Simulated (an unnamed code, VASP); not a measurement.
# TiTe2: VASP beside the unnamed code

Aim: how closely do two programs agree when they are given the same cell, functional and k mesh? The cell is taken from a series of runs on this material, whose earlier steps may have relaxed, scaled, displaced or heated it; both programs get it as it stands.

Program: the unnamed code. Level of theory: plane waves, with VASP 6.6.1 beside it; PBE. Results are calculated unless marked as measured.

## Step 1: Starting point

The cell holds 3 atoms: 1 Ti and 2 Te. Cell: a = 3.898 Å, b = 3.898 Å, c = 31.000 Å, α = 90.0°, β = 90.0°, γ = 120.0°. Vacuum lies along c.

## Step 2: VASP: zone-centre phonons, PBE, pair 1

Second derivatives magnify differences that forces hide, and they need a tight electronic threshold.

Lines of VASP's logs that name or quote its potential files are left out.

The input, INCAR:

```
SYSTEM = TiTe2
PREC = Accurate
ENCUT = 500
EDIFF = 1E-08
NELM = 120
ISMEAR = 0
SIGMA = 0.01
LREAL = .FALSE.
ALGO = Normal
GGA = PE
NBANDS = 18
LASPH = .TRUE.
LORBIT = 11
LWAVE = .FALSE.
LCHARG = .FALSE.
ISIF = 2
IBRION = 8
GGA_COMPAT = .FALSE.
EFERMI = MIDGAP
NELMDL = -8
KPAR = 2
```

The input, POSCAR:

```
TiTe2
1.0
    3.8977833297      0.0000000000      0.0000000000
   -1.9488916648      3.3755793819      0.0000000000
    0.0000000000      0.0000000000     31.0000000000
Ti Te
1 2
Direct
    0.3333333333      0.6666666667      0.3225806452
    0.6666666666      0.3333333334      0.3788934750
    0.6666666666      0.3333333334      0.2662678154
```

The input, KPOINTS:

```
Automatic mesh
0
Gamma
12 12 1
0 0 0
```

The projector-augmented-wave data sets are Ti_sv and Te (PBE family, release 64).

Launch:

```sh
> mpirun -np 2 vasp_std
```

Numbers of over 12 decimals in the logs are rounded to 6 here.

The log of the run:

```text
[banner, memory and clock lines left out]
running    2 mpi-ranks, on    1 nodes
 distrk:  each k-point on    1 cores,    2 groups
 distr:  one band on    1 cores,    1 groups

 POSCAR found type information on POSCAR TiTe
 POSCAR found :  2 types and       3 ions
 LDA part: xc-table for (Slater+PW92), standard interpolation
 POSCAR, INCAR and KPOINTS ok, starting setup
 FFT: planning ... GRIDC
 FFT: planning ... GRID_SOFT
 FFT: planning ... GRID
 WAVECAR not read
 entering main loop
       N       E                     dE             d eps       ncg     rms          rms(c)
DAV:   1     0.141615851900E+03    0.14162E+03   -0.98000E+03   844   0.923E+02
DAV:   2     0.395985478540E+00   -0.14122E+03   -0.13873E+03   942   0.211E+02
DAV:   3    -0.173762714440E+02   -0.17772E+02   -0.17720E+02  1276   0.702E+01
DAV:   4    -0.184156328858E+02   -0.10394E+01   -0.10349E+01   954   0.159E+01
DAV:   5    -0.185115682242E+02   -0.95935E-01   -0.95852E-01  1068   0.399E+00
DAV:   6    -0.185125074323E+02   -0.93921E-03   -0.93906E-03   938   0.499E-01
DAV:   7    -0.185125426260E+02   -0.35194E-04   -0.35188E-04  1062   0.823E-02
DAV:   8    -0.185125429158E+02   -0.28979E-06   -0.28972E-06   946   0.856E-03    0.116E+01
DAV:   9    -0.197074927819E+02   -0.11949E+01   -0.55104E+01   850   0.410E+01    0.201E+01
DAV:  10    -0.164752374190E+02    0.32323E+01   -0.62164E+01   930   0.425E+01    0.719E+00
DAV:  11    -0.160246773042E+02    0.45056E+00   -0.14490E+00   756   0.753E+00    0.399E+00
DAV:  12    -0.158224031100E+02    0.20227E+00   -0.20622E+00   988   0.926E+00    0.214E+00
DAV:  13    -0.158219846898E+02    0.41842E-03   -0.61502E-01   746   0.591E+00    0.133E+00
DAV:  14    -0.157969699191E+02    0.25015E-01   -0.13473E-01   720   0.270E+00    0.337E-01
[...]
DAV:  27    -0.157971993863E+02   -0.19536E-05   -0.31033E-08   612   0.642E-04    0.585E-04
DAV:  28    -0.157971996916E+02   -0.30531E-06   -0.16447E-08   664   0.350E-04    0.459E-04
DAV:  29    -0.157972002329E+02   -0.54121E-06   -0.46269E-09   558   0.308E-04    0.128E-04
DAV:  30    -0.157972003780E+02   -0.14519E-06   -0.14277E-10   552   0.143E-04    0.124E-04
DAV:  31    -0.157972004556E+02   -0.77595E-07    0.51660E-10   466   0.115E-04    0.875E-05
DAV:  32    -0.157972004683E+02   -0.12692E-07    0.80164E-10   400   0.101E-04    0.573E-05
DAV:  33    -0.157972004849E+02   -0.16576E-07    0.52288E-10   436   0.130E-04    0.221E-05
DAV:  34    -0.157972004871E+02   -0.21969E-08    0.96826E-10   404   0.515E-05
   1 F= -.15797200E+02 E0= -.15797200E+02  d E =0.000000E+00
 Linear response reoptimize wavefunctions to high precision
DAV:   1    -0.157972004870E+02    0.84583E-10    0.10060E-09   406   0.169E-05
DAV:   2    -0.157972004870E+02    0.54570E-11    0.10205E-09   388   0.731E-06
DAV:   3    -0.157972004870E+02    0.23647E-10    0.10068E-09   366   0.392E-06
 Linear response DOF=           4
 Linear response progress:
  Degree of freedom:   1/  4
       N       E                     dE             d eps       ncg     rms          rms(c)
RMM:   1    -0.738910142316E+00   -0.73891E+00    0.99909E+00  2700   0.133E+02
RMM:   2    -0.703500857815E+00    0.35409E-01   -0.35702E-01  4416   0.461E+00    0.204E-01
RMM:   3    -0.700406607325E+00    0.30943E-02   -0.21638E-02  5003   0.958E-01    0.109E-01
RMM:   4    -0.700812717033E+00   -0.40611E-03   -0.16065E-02  5645   0.460E-01    0.406E-02
RMM:   5    -0.702263731976E+00   -0.14510E-02   -0.76492E-04  5659   0.144E-01    0.162E-02
RMM:   6    -0.702724437945E+00   -0.46071E-03   -0.24149E-04  5917   0.630E-02    0.355E-03
RMM:   7    -0.702696463158E+00    0.27975E-04   -0.35335E-05  5982   0.269E-02    0.390E-03
RMM:   8    -0.702691085565E+00    0.53776E-05   -0.18521E-05  5854   0.137E-02    0.153E-03
RMM:   9    -0.702739894480E+00   -0.48809E-04   -0.16548E-05  6396   0.666E-03    0.282E-04
RMM:  10    -0.702735911458E+00    0.39830E-05   -0.81830E-06  6451   0.319E-03    0.189E-04
RMM:  11    -0.702741545403E+00   -0.56339E-05   -0.47827E-06  6366   0.187E-03    0.568E-05
RMM:  12    -0.702743244316E+00   -0.16989E-05   -0.41848E-06  6591   0.113E-03    0.339E-05
RMM:  13    -0.702743273167E+00   -0.28851E-07   -0.28656E-06  6332   0.756E-04    0.278E-05
RMM:  14    -0.702744176109E+00   -0.90294E-06   -0.25301E-06  6206   0.531E-04    0.891E-06
[...]
RMM:  18    -0.702744592707E+00    0.89934E-07   -0.13346E-06  5856   0.223E-04    0.408E-06
RMM:  19    -0.702744595147E+00   -0.24400E-08   -0.11427E-06  5973   0.194E-04    0.756E-06
RMM:  20    -0.702744628124E+00   -0.32977E-07   -0.10761E-06  4926   0.171E-04    0.937E-06
RMM:  21    -0.702744638299E+00   -0.10175E-07   -0.91100E-07  3845   0.153E-04    0.111E-05
RMM:  22    -0.702744642184E+00   -0.38845E-08   -0.84921E-07  4072   0.138E-04    0.131E-05
RMM:  23    -0.702744680178E+00   -0.37995E-07   -0.74114E-07  4512   0.127E-04    0.134E-05
RMM:  24    -0.702744698725E+00   -0.18547E-07   -0.68948E-07  3835   0.115E-04    0.141E-05
RMM:  25    -0.702744713626E+00   -0.14901E-07   -0.60514E-07  2742   0.106E-04    0.152E-05
 first order change of Fermi-energy  -0.16091E-03
 force on displaced ion       1 direction 1 :  -5.571  -0.000   0.000
 Linear response progress:
  Degree of freedom:   2/  4
       N       E                     dE             d eps       ncg     rms          rms(c)
RMM:   1    -0.786867752496E+00   -0.78687E+00    0.17476E+01   723   0.141E+02
RMM:   2    -0.739758357506E+00    0.47109E-01   -0.38186E-01  1088   0.421E+00    0.263E-01
RMM:   3    -0.736732339345E+00    0.30260E-02   -0.24060E-02  1171   0.912E-01    0.151E-01
RMM:   4    -0.736959747958E+00   -0.22741E-03   -0.17249E-02  1198   0.414E-01    0.650E-02
RMM:   5    -0.737611185624E+00   -0.65144E-03   -0.83338E-04  1387   0.131E-01    0.408E-02
RMM:   6    -0.738632402998E+00   -0.10212E-02   -0.31615E-04  1259   0.807E-02    0.531E-03
RMM:   7    -0.738651516222E+00   -0.19113E-04   -0.64292E-05  1423   0.250E-02    0.325E-03
RMM:   8    -0.738685070487E+00   -0.33554E-04   -0.39753E-05  1510   0.140E-02    0.155E-03
RMM:   9    -0.738718517260E+00   -0.33447E-04   -0.21544E-05  1472   0.829E-03    0.899E-04
RMM:  10    -0.738727084146E+00   -0.85669E-05   -0.15140E-05  1477   0.580E-03    0.374E-04
RMM:  11    -0.738720939744E+00    0.61444E-05   -0.11435E-05  1510   0.409E-03    0.200E-04
RMM:  12    -0.738726026692E+00   -0.50869E-05   -0.98409E-06  1459   0.334E-03    0.108E-04
RMM:  13    -0.738726493653E+00   -0.46696E-06   -0.80540E-06  1498   0.272E-03    0.104E-04
RMM:  14    -0.738727989480E+00   -0.14958E-05   -0.68012E-06  1356   0.249E-03    0.108E-04
[...]
RMM:  18    -0.738726159961E+00   -0.63230E-07   -0.31666E-06  1417   0.142E-03    0.137E-04
RMM:  19    -0.738726175348E+00   -0.15387E-07   -0.26695E-06  1506   0.123E-03    0.177E-04
RMM:  20    -0.738726647780E+00   -0.47243E-06   -0.23418E-06  1534   0.115E-03    0.226E-04
RMM:  21    -0.738726630663E+00    0.17117E-07   -0.21126E-06  1380   0.101E-03    0.266E-04
RMM:  22    -0.738726666243E+00   -0.35580E-07   -0.17753E-06  1354   0.912E-04    0.307E-04
RMM:  23    -0.738726737068E+00   -0.70825E-07   -0.14392E-06  1370   0.817E-04    0.337E-04
RMM:  24    -0.738726721585E+00    0.15484E-07   -0.12957E-06  1239   0.745E-04    0.342E-04
RMM:  25    -0.738726733480E+00   -0.11896E-07   -0.11071E-06  1418   0.669E-04    0.354E-04
 first order change of Fermi-energy   0.20958E-03
 force on displaced ion       1 direction 3 :  -0.000  -0.000  -7.587
 Linear response progress:
  Degree of freedom:   3/  4
       N       E                     dE             d eps       ncg     rms          rms(c)
RMM:   1    -0.435846503107E-01   -0.43585E-01    0.19742E-02  6481   0.100E+00
RMM:   2    -0.425641318127E-01    0.10205E-02   -0.36900E-03  5475   0.316E-01    0.773E-02
RMM:   3    -0.427911728337E-01   -0.22704E-03   -0.73612E-04  6256   0.120E-01    0.446E-02
RMM:   4    -0.428778029231E-01   -0.86630E-04   -0.13008E-04  6651   0.478E-02    0.335E-02
RMM:   5    -0.430603292338E-01   -0.18253E-03   -0.47472E-05  5816   0.368E-02    0.353E-03
RMM:   6    -0.430586143245E-01    0.17149E-05   -0.95487E-06  6789   0.144E-02    0.321E-03
RMM:   7    -0.430545155503E-01    0.40988E-05   -0.47488E-06  6658   0.699E-03    0.161E-03
RMM:   8    -0.430544476239E-01    0.67926E-07   -0.18471E-06  6531   0.390E-03    0.480E-04
RMM:   9    -0.430559302016E-01   -0.14826E-05   -0.83847E-07  7140   0.197E-03    0.285E-04
RMM:  10    -0.430561009599E-01   -0.17076E-06    0.33064E-07  7165   0.971E-04    0.139E-04
RMM:  11    -0.430561627336E-01   -0.61774E-07   -0.43228E-07  7139   0.522E-04    0.547E-05
RMM:  12    -0.430561685728E-01   -0.58391E-08    0.27213E-07  7225   0.286E-04    0.205E-05
RMM:  13    -0.430561858887E-01   -0.17316E-07   -0.95245E-08  7217   0.155E-04    0.116E-05
RMM:  14    -0.430561902365E-01   -0.43478E-08    0.66247E-08  7047   0.916E-05    0.477E-06
 first order change of Fermi-energy   0.76393E-04
 force on displaced ion       2 direction 1 :  -1.859   0.002   0.003
 Linear response progress:
  Degree of freedom:   4/  4
       N       E                     dE             d eps       ncg     rms          rms(c)
RMM:   1    -0.784103921502E-01   -0.78410E-01    0.36174E-02  1588   0.109E+00
RMM:   2    -0.774369393765E-01    0.97345E-03   -0.43583E-03  1477   0.309E-01    0.108E-01
RMM:   3    -0.776313690846E-01   -0.19443E-03   -0.10220E-03  1310   0.231E-01    0.136E-01
RMM:   4    -0.773715999734E-01    0.25977E-03   -0.34862E-04  1280   0.165E-01    0.436E-02
RMM:   5    -0.773912518197E-01   -0.19652E-04   -0.13383E-04  1612   0.592E-02    0.261E-02
RMM:   6    -0.774133431051E-01   -0.22091E-04   -0.22260E-05  1578   0.309E-02    0.140E-02
RMM:   7    -0.774144142116E-01   -0.10711E-05   -0.10030E-05  1589   0.149E-02    0.491E-03
RMM:   8    -0.774142379517E-01    0.17626E-06    0.41032E-07  1639   0.782E-03    0.129E-03
RMM:   9    -0.774153678250E-01   -0.11299E-05   -0.44840E-07  1710   0.344E-03    0.662E-04
RMM:  10    -0.774167689540E-01   -0.14011E-05    0.16999E-07  1669   0.171E-03    0.266E-04
RMM:  11    -0.774174655253E-01   -0.69657E-06    0.15841E-07  1684   0.889E-04    0.156E-04
RMM:  12    -0.774184665664E-01   -0.10010E-05   -0.46866E-07  1522   0.668E-04    0.143E-04
RMM:  13    -0.774187512895E-01   -0.28472E-06   -0.63838E-07  1644   0.320E-04    0.765E-05
RMM:  14    -0.774191235140E-01   -0.37222E-06   -0.21260E-07  1577   0.218E-04    0.444E-05
RMM:  15    -0.774192491648E-01   -0.12565E-06   -0.18459E-07  1627   0.147E-04    0.141E-05
RMM:  16    -0.774192963536E-01   -0.47189E-07   -0.12030E-07  1622   0.990E-05    0.153E-05
RMM:  17    -0.774193000826E-01   -0.37290E-08   -0.11664E-07  1626   0.620E-05    0.614E-06
RMM:  18    -0.774193119768E-01   -0.11894E-07   -0.14730E-08  1657   0.359E-05    0.448E-06
RMM:  19    -0.774193207869E-01   -0.88101E-08   -0.40783E-08  1649   0.216E-05    0.215E-06
 first order change of Fermi-energy  -0.30903E-01
 force on displaced ion       2 direction 3 :  -0.000   0.000  -6.848
 Linear response finished
```

Parts of OUTCAR (step 2):

```text
ion  position               nearest neighbor table
   1  0.333  0.667  0.323-   2 2.85   3 2.85   2 2.85   3 2.85   2 2.85   3 2.85
   2  0.667  0.333  0.379-   1 2.85   1 2.85   1 2.85   3 3.49
   3  0.667  0.333  0.266-   1 2.85   1 2.85   1 2.85   2 3.49

  LATTYP: Found a hexagonal cell.
 ALAT       =     3.8977833297
 C/A-ratio  =     7.9532383865

 Subroutine GETGRP returns: Found 12 space group operations
 (whereof  6 operations were pure point group operations)

The static configuration has the point symmetry C_3v.
 The point group associated with its full space group is D_3h.

 Found     19 irreducible k-points:

   k-points           NKPTS =     19   k-points in BZ     NKDIM =     19   number of bands    NBANDS=     18

   dimension x,y,z NGX =    28 NGY =   28 NGZ =  240
   dimension x,y,z NGXF=    56 NGYF=   56 NGZF=  480

   ENCUT  =  500.0 eV  36.75 Ry    6.06 a.u.   7.11  7.11 56.52*2*pi/ulx,y,z

   NELECT =      24.0000    total number of electrons

 k-points in reciprocal lattice and weights: Automatic mesh
   0.00000000  0.00000000  0.00000000       0.007
   0.08333333  0.00000000  0.00000000       0.042
   0.16666667 -0.00000000  0.00000000       0.042
   0.25000000 -0.00000000  0.00000000       0.042
   0.33333333  0.00000000  0.00000000       0.042
   0.41666667 -0.00000000  0.00000000       0.042
   0.50000000 -0.00000000  0.00000000       0.021
   0.08333333  0.08333333  0.00000000       0.042
   0.16666667  0.08333333  0.00000000       0.083
[...]
0.33333333  0.25000000  0.00000000       0.083
   0.33333333  0.33333333  0.00000000       0.014

 average (electrostatic) potential at core
       1 -84.4880       2 -96.6808       3 -96.6808

  Total       -2.0941692     -2.0941692      0.0389342     -0.0000000      0.0000000      0.0000000
  in kB       -8.2261125     -8.2261125      0.1529375     -0.0000000      0.0000000      0.0000000
  external PRESSURE =      -5.4330958 kB  Pullay stress =       0.0000000 kB

  energy-cutoff  :      500.00
  volume of cell :      407.88
      direct lattice vectors                 reciprocal lattice vectors
     3.897783330  0.000000000  0.000000000     0.256556077  0.148122720  0.000000000
    -1.948891665  3.375579382  0.000000000     0.000000000  0.296245440  0.000000000
     0.000000000  0.000000000 31.000000000     0.000000000  0.000000000  0.032258065

 POSITION                                       TOTAL-FORCE (eV/Angst)
 -----------------------------------------------------------------------------------
     -0.00000      2.25039     10.00000         0.000000      0.000000      0.000000
      1.94889      1.12519     11.74570        -0.000000      0.000000      0.014784
      1.94889      1.12519      8.25430         0.000000      0.000000     -0.014784
 -----------------------------------------------------------------------------------
    total drift:                                0.000001     -0.000000     -0.000062

 Eigenvectors and eigenvalues of the dynamical matrix
 ----------------------------------------------------

   1 f  =    6.782666 THz    42.616747 2PiTHz  226.245384 cm-1    28.050840 meV
             X         Y         Z           dx          dy          dz
     -0.000000  2.250386 10.000000     0.000000    0.000000    0.917499
      1.948892  1.125193 11.745698    -0.000000   -0.000000   -0.281243
      1.948892  1.125193  8.254302    -0.000000   -0.000000   -0.281243

   2 f  =    5.811926 THz    36.517408 2PiTHz  193.864985 cm-1    24.036184 meV
             X         Y         Z           dx          dy          dz
     -0.000000  2.250386 10.000000    -0.871481   -0.286944    0.000000
      1.948892  1.125193 11.745698     0.267126    0.087954    0.000000
      1.948892  1.125193  8.254302     0.267126    0.087954   -0.000000

   3 f  =    5.811926 THz    36.517408 2PiTHz  193.864985 cm-1    24.036184 meV
             X         Y         Z           dx          dy          dz
     -0.000000  2.250386 10.000000     0.286944   -0.871481    0.000000
      1.948892  1.125193 11.745698    -0.087954    0.267126   -0.000000
      1.948892  1.125193  8.254302    -0.087954    0.267126   -0.000000

   4 f  =    4.353722 THz    27.355245 2PiTHz  145.224550 cm-1    18.005541 meV
             X         Y         Z           dx          dy          dz
     -0.000000  2.250386 10.000000    -0.000000   -0.000000   -0.000000
      1.948892  1.125193 11.745698     0.000000    0.000000   -0.707107
      1.948892  1.125193  8.254302    -0.000000   -0.000000    0.707107

   5 f  =    1.332999 THz     8.375482 2PiTHz   44.464071 cm-1     5.512840 meV
             X         Y         Z           dx          dy          dz
     -0.000000  2.250386 10.000000     0.000000   -0.000000   -0.000000
      1.948892  1.125193 11.745698     0.671635    0.221147   -0.000000
      1.948892  1.125193  8.254302    -0.671635   -0.221147   -0.000000

   6 f  =    1.332999 THz     8.375482 2PiTHz   44.464071 cm-1     5.512840 meV
             X         Y         Z           dx          dy          dz
     -0.000000  2.250386 10.000000    -0.000000   -0.000000    0.000000
      1.948892  1.125193 11.745698    -0.221147    0.671635    0.000000
      1.948892  1.125193  8.254302     0.221147   -0.671635    0.000000

   7 f/i=    0.001646 THz     0.010339 2PiTHz    0.054890 cm-1     0.006805 meV
             X         Y         Z           dx          dy          dz
     -0.000000  2.250386 10.000000    -0.170048   -0.359539    0.000000
      1.948892  1.125193 11.745698    -0.277385   -0.586486    0.000000
      1.948892  1.125193  8.254302    -0.277385   -0.586486    0.000000

   8 f/i=    0.001646 THz     0.010339 2PiTHz    0.054890 cm-1     0.006805 meV
             X         Y         Z           dx          dy          dz
     -0.000000  2.250386 10.000000    -0.359539    0.170048   -0.000000
      1.948892  1.125193 11.745698    -0.586486    0.277385   -0.000000
      1.948892  1.125193  8.254302    -0.586486    0.277385   -0.000000

   9 f/i=    0.002016 THz     0.012667 2PiTHz    0.067245 cm-1     0.008337 meV
             X         Y         Z           dx          dy          dz
     -0.000000  2.250386 10.000000     0.000000   -0.000000   -0.397737
      1.948892  1.125193 11.745698     0.000000   -0.000000   -0.648770
      1.948892  1.125193  8.254302     0.000000   -0.000000   -0.648770

 ELASTIC MODULI CONTR FROM IONIC RELAXATION (kBar)
 Direction    XX          YY          ZZ          XY          YZ          ZX
 --------------------------------------------------------------------------------
 XX         -25.3542    -13.0527    -67.4362     -0.0000     -0.0000     -0.0000
 YY         -13.0527    -25.3542    -67.4362     -0.0000      0.0000      0.0000
 ZZ         -67.4362    -67.4362   -236.8138     -0.0000     -0.0000     -0.0000
 XY          -0.0000     -0.0000     -0.0000     -6.1507     -0.0000     -0.0000
 YZ          -0.0000      0.0000     -0.0000     -0.0000    -23.8999     -0.0000
 ZX          -0.0000      0.0000     -0.0000     -0.0000     -0.0000     -8.7246
 --------------------------------------------------------------------------------
```

(Part 1 of 2 ends here.)

[Lines on the potential files, build, host, timing and source positions are cut from VASP's logs without a mark.]

[Logs are printed without paths, hosts, clocks, repeated set-up lines and the standing remarks that a program may print on its own settings, such as how far it seeks lower states.]

[Hosts, paths, dates, database ids (printed as entryN), source tags and the programs' standing remarks are cut or masked in the printed files.]

[VASP runs that did not converge can be left out without a line of their own.]
